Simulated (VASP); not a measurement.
All values below come from PBEsol GGA, VASP's PBE PAW potentials (set 64) (plane waves; VASP).

The input files of a VASP run:

File POSCAR:
```
K2PtC2
5.2022950
  0.9787461791   0.0000000000   0.0000000000
 -0.4893730895   0.8476190600   0.0000000000
  0.0000000000   0.0000000000   0.9999999102
K Pt C
2 1 2
direct
  0.3333330000   0.6666670000   0.7734546678
  0.6666670000   0.3333330000   0.2265453322
  0.0000000000   1.0000000000   0.5000000000
  0.0000000000   0.0000000000   0.8777059689
  0.0000000000   0.0000000000   0.1222940311
```

File KPOINTS:
```
k-points along high-symmetry lines
10
Line-mode
Reciprocal
  0.000000   0.000000   0.000000 ! GAMMA
  0.500000   0.000000   0.000000 ! M

  0.500000   0.000000   0.000000 ! M
  0.333333   0.333333   0.000000 ! K

  0.333333   0.333333   0.000000 ! K
  0.000000   0.000000   0.000000 ! GAMMA

  0.000000   0.000000   0.000000 ! GAMMA
  0.000000   0.000000   0.500000 ! A

  0.000000   0.000000   0.500000 ! A
  0.500000   0.000000   0.500000 ! L

  0.500000   0.000000   0.500000 ! L
  0.333333   0.333333   0.500000 ! H

  0.333333   0.333333   0.500000 ! H
  0.000000   0.000000   0.500000 ! A

  0.500000   0.000000   0.500000 ! L
  0.500000   0.000000   0.000000 ! M

  0.333333   0.333333   0.500000 ! H
  0.333333   0.333333   0.000000 ! K
```

INCAR:
```
SYSTEM = K2PtC2
PREC = Accurate
ENCUT = 520
EDIFF = 1E-7
NELM = 100
ALGO = Normal
LREAL = .FALSE.
LASPH = .TRUE.
ISMEAR = 0
SIGMA = 0.05
GGA = PS
LMAXMIX = 6
LWAVE = .FALSE.
LCHARG = .FALSE.
LORBIT = 11
ICHARG = 11
```

POTCAR, in this order: K_sv Pt C (PBE.64 set). Program: vasp_std. Read from the step before: CHGCAR.

What VASP printed:

**OSZICAR**
```
       N       E                     dE             d eps       ncg     rms          rms(c)
DAV:   1     0.224933671839E+03    0.22493E+03   -0.16871E+04  3960   0.146E+03
DAV:   2    -0.104096446248E+02   -0.23534E+03   -0.22852E+03  4644   0.361E+02
DAV:   3    -0.277286636436E+02   -0.17319E+02   -0.17177E+02  6512   0.840E+01
DAV:   4    -0.283523415563E+02   -0.62368E+00   -0.62224E+00  5826   0.145E+01
DAV:   5    -0.283744641507E+02   -0.22123E-01   -0.22122E-01  5864   0.194E+00
DAV:   6    -0.283748874060E+02   -0.42326E-03   -0.42325E-03  5646   0.320E-01
DAV:   7    -0.283748966712E+02   -0.92653E-05   -0.92651E-05  6000   0.429E-02
DAV:   8    -0.283748969518E+02   -0.28059E-06   -0.28073E-06  5834   0.778E-03
DAV:   9    -0.283748969595E+02   -0.76870E-08   -0.76442E-08  4152   0.119E-03
   1 F= -.28374897E+02 E0= -.28374897E+02  d E =-.516438E-11
```

File OUTCAR:
```
 val. band max:        1.5064159631   @ k =   0.0000   0.0000   0.5000

 cond. band min:       2.4273615318   @ k =   0.5000   0.0000   0.5000



 k-point     1 :       0.0000    0.0000    0.0000
  band No.  band energies     occupation
      1     -28.4511      2.00000
      2     -28.4023      2.00000
      3     -12.3684      2.00000
      4     -12.0687      2.00000
      5     -12.0686      2.00000
      6     -11.9531      2.00000
      7     -11.9358      2.00000
      8     -11.9358      2.00000
      9     -11.9122      2.00000
     10      -4.9544      2.00000
     11      -3.8170      2.00000
     12      -1.3558      2.00000
     13      -1.3558      2.00000
     14      -1.0596      2.00000
     15      -1.0596      2.00000
     16      -0.8901      2.00000
     17       0.0570      2.00000
     18       0.0570      2.00000
     19       5.2544      0.00000
     20       5.6816      0.00000
     21       6.7676      0.00000
     22       6.7731      0.00000

 k-point     2 :       0.0556    0.0000    0.0000
  band No.  band energies     occupation
      1     -28.4508      2.00000
      2     -28.4026      2.00000
      3     -12.3729      2.00000
      4     -12.0703      2.00000
      5     -12.0701      2.00000
      6     -11.9917      2.00000
      7     -11.9544      2.00000
      8     -11.9350      2.00000
      9     -11.8491      2.00000
     10      -4.9531      2.00000
     11      -3.8132      2.00000
     12      -1.3858      2.00000
     13      -1.3530      2.00000
     14      -1.0616      2.00000
     15      -1.0579      2.00000
     16      -0.8470      2.00000
     17       0.0552      2.00000
     18       0.0603      2.00000
     19       5.1848      0.00000
     20       5.6508      0.00000
     21       6.7079      0.00000
     22       6.7895      0.00000

 k-point     3 :       0.1111    0.0000    0.0000
  band No.  band energies     occupation
      1     -28.4496      2.00000
      2     -28.4034      2.00000
...
```

The density is held fixed in this step, so its total energy and stress have no physical meaning. Unless said otherwise, spin-orbit coupling is left out, though it shifts the bands of the heavy elements here.

The structure comes from a computed database's K2PtC2 entry (P-3m1); how it stands against other phases isn't given here. It was relaxed first.
